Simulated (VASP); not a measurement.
# ScCd (Fm-3m) in VASP: a series of runs, part 2 of 2

VASP 6.6.1. Earlier steps stand in the parts before.

### 4 Single point, r2SCAN

This run uses another cell than the first one, of 21.67 Å³/atom.

File POSCAR:

```
ScCd
1.0
    0.0000000000      2.7878393399      2.7878393399
    2.7878393399      0.0000000000      2.7878393399
    2.7878393399      2.7878393399      0.0000000000
Sc Cd
1 1
Direct
    0.0000000000      0.0000000000      0.0000000000
    0.5000000000      0.5000000000      0.5000000000
```

File INCAR.step1:

```
SYSTEM = ScCd
PREC     = Accurate       ! precision mode
ENCUT    = 550            ! plane-wave cutoff, eV
ISMEAR   = -1             ! smearing method
SIGMA    = 0.05           ! smearing width, eV
LREAL    = .False.        ! projectors in reciprocal space
LASPH    = .True.         ! aspherical terms in the spheres
NELM     = 120            ! most SCF steps
NBANDS   = 18             ! bands
GGA      = PE             ! functional
ALGO     = Normal         ! electronic algorithm
EDIFF    = 1E-5           ! SCF threshold, eV
LWAVE    = .True.         ! write WAVECAR
LCHARG   = .False.        ! write CHGCAR
GGA_COMPAT= .False.
```

File INCAR.step2:

```
SYSTEM = ScCd
PREC     = Accurate       ! precision mode
ENCUT    = 550            ! plane-wave cutoff, eV
EDIFF    = 1E-6           ! SCF threshold, eV
ISMEAR   = -1             ! smearing method
SIGMA    = 0.05           ! smearing width, eV
LREAL    = .False.        ! projectors in reciprocal space
LASPH    = .True.         ! aspherical terms in the spheres
NELM     = 120            ! most SCF steps
ALGO     = Normal         ! electronic algorithm
ISIF     = 2              ! what is computed and relaxed
LWAVE    = .False.        ! write WAVECAR
LCHARG   = .True.         ! write CHGCAR
METAGGA  = R2SCAN         ! meta-GGA
LMIXTAU  = .True.       
LELF     = .True.         ! ELF
LVHAR    = .True.       
NBANDS   = 18             ! bands
ISTART   = 1            
GGA_COMPAT= .False.
```

File KPOINTS:

```
Automatic mesh
0
Gamma
  8 8 8
  0 0 0
```

Potentials or basis: VASP PAW PBE potentials, release 64 (Sc_sv, Cd).

On the command line:

```console
cat potpaw_PBE.64/Sc_sv/POTCAR potpaw_PBE.64/Cd/POTCAR > POTCAR
cp INCAR.step1 INCAR
mpirun -np 1 vasp_std > vasp.out
cp INCAR.step2 INCAR
mpirun -np 1 vasp_std > vasp.out
```

OUTCAR:

```text
SYSTEM = ScCd
   PREC = Accurate
   ENCUT = 550
   EDIFF = 1E-6
   ISMEAR = -1
   LREAL = .False.
   LASPH = .True.
   NELM = 120
   ISIF = 2
   METAGGA = R2SCAN
   ISTART = 1

 ion  position               nearest neighbor table
   1  0.000  0.000  0.000-   2 2.79   2 2.79   2 2.79   2 2.79   2 2.79   2 2.79
   2  0.500  0.500  0.500-   1 2.79   1 2.79   1 2.79   1 2.79   1 2.79   1 2.79

  LATTYP: Found a face centered cubic cell.
 ALAT       =     5.5756786798

  Lattice vectors:

 A1 = (   0.0000000000,   2.7878393399,   2.7878393399)
 A2 = (   2.7878393399,   0.0000000000,   2.7878393399)
 A3 = (   2.7878393399,   2.7878393399,   0.0000000000)

Analysis of symmetry for initial positions (statically):
=====================================================================
 Subroutine PRICEL returns:
 Original cell was already a primitive cell.

 Routine SETGRP: Setting up the symmetry group for a
 face centered cubic supercell.

 Subroutine GETGRP returns: Found 48 space group operations
 (whereof 48 operations were pure point group operations)
 out of a pool of 48 trial point group operations.

The static configuration has the point symmetry O_h .

Analysis of symmetry for dynamics (positions and initial velocities):
=====================================================================
 Subroutine PRICEL returns:
 Original cell was already a primitive cell.

 Routine SETGRP: Setting up the symmetry group for a
 face centered cubic supercell.

 Subroutine GETGRP returns: Found 48 space group operations
 (whereof 48 operations were pure point group operations)
 out of a pool of 48 trial point group operations.

The dynamic configuration has the point symmetry O_h .

 Subroutine INISYM returns: Found 48 space group operations
 (whereof 48 operations are pure point group operations),
 and found     1 'primitive' translations

----------------------------------------------------------------------------------------

                                     Primitive cell

  volume of cell :      43.3344

  direct lattice vectors                    reciprocal lattice vectors
     0.000000000  2.787839340  2.787839340    -0.179350364  0.179350364  0.179350364
     2.787839340  0.000000000  2.787839340     0.179350364 -0.179350364  0.179350364
     2.787839340  2.787839340  0.000000000     0.179350364  0.179350364 -0.179350364

  length of vectors
     3.942600204  3.942600204  3.942600204     0.310643943  0.310643943  0.310643943

  position of ions in fractional coordinates (direct lattice)
     0.000000000  0.000000000  0.000000000
     0.500000000  0.500000000  0.500000000

  ion indices of the primitive-cell ions
   primitive index   ion index
                 1           1
                 2           2

----------------------------------------------------------------------------------------

 KPOINTS: Automatic mesh

Automatic generation of k-mesh.
 Grid dimensions read from file:
 generate k-points for:    8    8    8

 Generating k-lattice:

  Cartesian coordinates                     Fractional coordinates (reciprocal lattice)
    -0.022418795  0.022418795  0.022418795     0.125000000  0.000000000  0.000000000
     0.022418795 -0.022418795  0.022418795     0.000000000  0.125000000  0.000000000
     0.022418795  0.022418795 -0.022418795     0.000000000  0.000000000  0.125000000

  Length of vectors
     0.038830493  0.038830493  0.038830493

  Shift w.r.t. Gamma in fractional coordinates (k-lattice)
     0.000000000  0.000000000  0.000000000

 Subroutine IBZKPT returns following result:
 ===========================================

 Found     29 irreducible k-points:

 Following reciprocal coordinates:
            Coordinates               Weight
  0.000000  0.000000  0.000000      1.000000
  0.125000  0.000000  0.000000      8.000000
  0.250000  0.000000  0.000000      8.000000
  0.375000  0.000000  0.000000      8.000000
  0.500000  0.000000  0.000000      4.000000
  0.125000  0.125000  0.000000      6.000000
[... 16 lines left out ...]
  0.500000  0.250000  0.125000     48.000000
 -0.375000  0.250000  0.125000     24.000000
 [... further k-points ...]
   k-points           NKPTS =     29   k-points in BZ     NKDIM =     29   number of bands    NBANDS=     18
   number of dos      NEDOS =    301   number of ions     NIONS =      2
   total plane-waves  NPLWV =  27000
   dimension x,y,z NGX =    30 NGY =   30 NGZ =   30
   dimension x,y,z NGXF=    60 NGYF=   60 NGZF=   60
   ions per type =               1   1
   NGX,Y,Z   is equivalent  to a cutoff of  12.65, 12.65, 12.65 a.u.
   NGXF,Y,Z  is equivalent  to a cutoff of  25.30, 25.30, 25.30 a.u.
 SYSTEM =  ScCd
   PREC   = accura    normal or accurate (medium, high low for compatibility)
   ISTART =      1    job   : 0-new  1-cont  2-samecut
   ICHARG =      0    charge: 1-file 2-atom 10-const
   ISPIN  =      1    spin polarized calculation?
   LNONCOLLINEAR =      F non collinear calculations
   LSORBIT =      F    spin-orbit coupling
   LASPH  =      T    aspherical Exc in radial PAW
   ENCUT  =  550.0 eV  40.42 Ry    6.36 a.u.   7.54  7.54  7.54*2*pi/ulx,y,z
   NELM   =    120;   NELMIN=  2; NELMDL=  0     # of ELM steps
   EDIFF  = 0.1E-05   stopping-criterion for ELM
   LREAL  =      F    real-space projection
   EDIFFG = 0.1E-04   stopping-criterion for IOM
   NSW    =      0    number of steps for IOM
   IBRION =     -1    ionic relax: 0-MD 1-quasi-New 2-CG
   NFREE  =      0    steps in history (QN), initial steepest desc. (CG)
   ISIF   =      2    stress and relaxation
   ISYM   =      2    0-nonsym 1-usesym 2-fastsym
   POTIM  = 0.5000    time-step for ionic-motion
   TEBEG  =    0.0;   TEEND  =   0.0 temperature during run
   PSTRESS=    0.0 pullay stress
   NELECT =      23.0000    total number of electrons
   NUPDOWN=      -1.0000    fix difference up-down
   EMIN   =  10.00;   EMAX   =-10.00  energy-range for DOS
   EFERMI =   0.00;   METHOD = LEGACY
   ISMEAR =    -1;   SIGMA  =   0.05  broadening in eV -4-tet -1-fermi 0-gaus
   EFERMI_NEDOS =   21; number of points for ismear=-14 and -15
   IALGO  =     38    algorithm
   IMIX   =      4    mixing-type and parameters
     AMIX     =   0.40;   BMIX     =  1.00
     AMIX_MAG =   1.60;   BMIX_MAG =  1.00
  volume/ion in A,a.u.               =      21.67       146.22
  Fermi-wavevector in a.u.,A,eV,Ry     =   1.325480  2.504793 23.904022  1.756896
  Thomas-Fermi vector in A             =   2.454937
   LORBIT       =      0    0 simple, 1 ext, 2 COOP (PROOUT), +10 PAW based schemes
   METAGGA = R2SCAN    functional components
   LHFCALC =     F    Hartree Fock is set to
   AEXX    =    0.0000 exact exchange contribution
   IVDW    =     0    specifies the selected vdW correction
   LEPSILON=     F    determine dielectric tensor
   LRPA    =     F    only Hartree local field effects (RPA)
 non-spin polarized calculation
  energy-cutoff  :      550.00
  volume of cell :       43.33
 maximum number of plane-waves:      1287
   NGX = 15   NGY = 15   NGZ = 15

 number of electron      23.0000003 magnetization

 Free energy of the ion-electron system (eV)
  ---------------------------------------------------
  ext. energy  EPLUGINS =         0.00000000
  ---------------------------------------------------
  free energy    TOTEN  =       -31.06065073 eV

  energy without entropy =      -31.04649290  energy(sigma->0) =      -31.05357182

 E-fermi :   3.7176     XC(G=0): -11.5039

 val. band max:        3.7175961829   @ k =   0.5000   0.3750   0.0000
 cond. band min:       3.7328919307   @ k =   0.2500   0.0000   0.0000
 fundamental gap:      0.0152957478
 Fermi energy:         3.7176151746

 k-point     1 :       0.0000    0.0000    0.0000
  band No.  band energies     occupation
      1     -48.3191      2.00000
      2     -25.9733      2.00000
      3     -25.9733      2.00000
      4     -25.9733      2.00000
      5      -6.0127      2.00000
      6      -6.0127      2.00000
[... 10 lines left out ...]
     17      10.8409      0.00000
     18      10.8409      0.00000
[... 463 lines left out ...]
 k-point    24 :      -0.3750    0.2500    0.1250
  band No.  band energies     occupation
      1     -48.3124      2.00000
      2     -26.0353      2.00000
      3     -26.0042      2.00000
      4     -25.9952      2.00000
      5      -5.9136      2.00000
      6      -5.8295      2.00000
[... 10 lines left out ...]
     17       9.6736      0.00000
     18       9.7578      0.00000

 [... further k-points ...]

------------------------ aborting loop because EDIFF is reached ----------------------------------------

  FORCE on cell =-STRESS in cart. coord.  units (eV):
  Direction    XX          YY          ZZ          XY          YZ          ZX
  --------------------------------------------------------------------------------------
  -------------------------------------------------------------------------------------
  Total        2.8327950      2.8327950      2.8327950      0.0000000      0.0000000     -0.0000000
  in kB      104.7351609    104.7351609    104.7351609      0.0000000      0.0000000     -0.0000000
  external PRESSURE =     104.7351609 kB  Pullay stress =       0.0000000 kB

 VOLUME and BASIS-vectors are now :
 -----------------------------------------------------------------------------
  energy-cutoff  :      550.00
  volume of cell :       43.33
      direct lattice vectors                 reciprocal lattice vectors
     0.000000000  2.787839340  2.787839340    -0.179350364  0.179350364  0.179350364
     2.787839340  0.000000000  2.787839340     0.179350364 -0.179350364  0.179350364
     2.787839340  2.787839340  0.000000000     0.179350364  0.179350364 -0.179350364

 POSITION                                       TOTAL-FORCE (eV/Angst)
 -----------------------------------------------------------------------------------
      0.00000      0.00000      0.00000         0.000000      0.000000      0.000000
      2.78784      2.78784      2.78784        -0.000000     -0.000000     -0.000000
 -----------------------------------------------------------------------------------
    total drift:                                0.000000      0.000000      0.000000

  FREE ENERGIE OF THE ION-ELECTRON SYSTEM (eV)
  ---------------------------------------------------
  free  energy   TOTEN  =       -31.0606507315 eV

  energy  without entropy=      -31.0464929039  energy(sigma->0) =      -31.05357182
```

It took 72 s on 1 thread of Intel Xeon 6975P-C (Granite Rapids), shared host; peak memory 0.18 GiB.

Results:

* Free energy: -31.0607 eV
* Pressure: 10.5 GPa
* Band gap on the k mesh: zero (an odd number of electrons rules out a gap without spin polarisation)

Levels at points of the mesh, in eV from the Fermi level:
```
           k point  band 9  band 10  band 11  band 12  band 13  band 14
(0.00, 0.00, 0.00)   -9.56    -7.76     1.51     1.51     1.51     2.29
(0.50, 0.00, 0.00)   -9.32    -3.87    -3.39     0.07     0.07     2.34
(0.50, 0.50, 0.00)   -9.24    -4.02    -1.91     0.33     2.68     2.69
```

Caveat: the cell stands under pressure; the PAW data sets were made with another functional, which shifts forces and pressure a little.

### 5 Single point, r2SCAN

This run uses another cell than the first one, of 24.78 Å³/atom.

File POSCAR:

```
ScCd
1.0
    0.0000000000      2.9154697230      2.9154697230
    2.9154697230      0.0000000000      2.9154697230
    2.9154697230      2.9154697230      0.0000000000
Sc Cd
1 1
Direct
    0.0000000000      0.0000000000      0.0000000000
    0.5000000000      0.5000000000      0.5000000000
```

File INCAR.step1:

```
PREC = Accurate
ENCUT = 550
ISMEAR = -1
SIGMA = 0.05
LREAL = F
LASPH = T
NELM = 120
NBANDS = 18
GGA = PE
ALGO = Normal
EDIFF = 1E-5
LWAVE = T
LCHARG = F
GGA_COMPAT = F
```

File INCAR.step2:

```
PREC = Accurate
ENCUT = 550
EDIFF = 1E-6
ISMEAR = -1
SIGMA = 0.05
LREAL = F
LASPH = T
NELM = 120
ALGO = Normal
ISIF = 2
LWAVE = F
LCHARG = T
METAGGA = R2SCAN
LMIXTAU = T
LELF = T
LVHAR = T
NBANDS = 18
ISTART = 1
GGA_COMPAT = F
```

File KPOINTS:

```
regular mesh
0
Gamma
  8 8 8
```

On the command line:

```console
cat potpaw_PBE.64/Sc_sv/POTCAR potpaw_PBE.64/Cd/POTCAR > POTCAR
cp INCAR.step1 INCAR
mpirun -np 1 vasp_std > vasp.out
cp INCAR.step2 INCAR
mpirun -np 1 vasp_std > vasp.out
```

Wall time 63 s (1 thread of Intel Xeon 6975P-C (Granite Rapids), shared host); peak memory 0.19 GiB.

Results (log left out):

| Item | Value |
| --- | --- |
| Free energy | -31.2484 eV |
| Pressure | 0.2 GPa |
| Band gap on the k mesh | zero (an odd number of electrons rules out a gap without spin polarisation) |

Levels at points of the mesh, in eV from the Fermi level:
```
           k point  band 9  band 10  band 11  band 12  band 13  band 14
(0.00, 0.00, 0.00)   -9.24    -7.20     1.29     1.29     1.29     1.88
(0.50, 0.00, 0.00)   -9.07    -3.82    -3.07     0.09     0.09     2.02
(0.50, 0.50, 0.00)   -9.01    -3.81    -1.76     0.29     2.21     2.31
```

Caveat: the PAW data sets were made with another functional, which shifts forces and pressure a little.

### 6 Summary

```csv
cell,gap on the mesh (eV),pressure (GPa)
"a = 3.743 Å, angles 60.0°, 2 atoms",none,31.0
"a = 3.828 Å, angles 60.0°, 2 atoms",none,20.7
"a = 3.943 Å, angles 60.0°, 2 atoms",none,10.5
"a = 4.123 Å, angles 60.0°, 2 atoms",none,0.2
```

Alike in all rows: task single point; level r2SCAN; potentials or basis VASP PAW PBE potentials, release 64 (Sc_sv, Cd); no spin polarisation; k mesh 8 × 8 × 8; cutoff (eV) 550; smearing fermi-dirac 0.05 eV.

Caveats: the PAW data sets were made with another functional, which shifts forces and pressure a little; the cell stands under pressure (at least some runs).

Total energies depend on the potentials used, so only differences within one code and one set of settings carry meaning.

The gap in the log of VASP goes by the Fermi energy; the results here count the filled bands.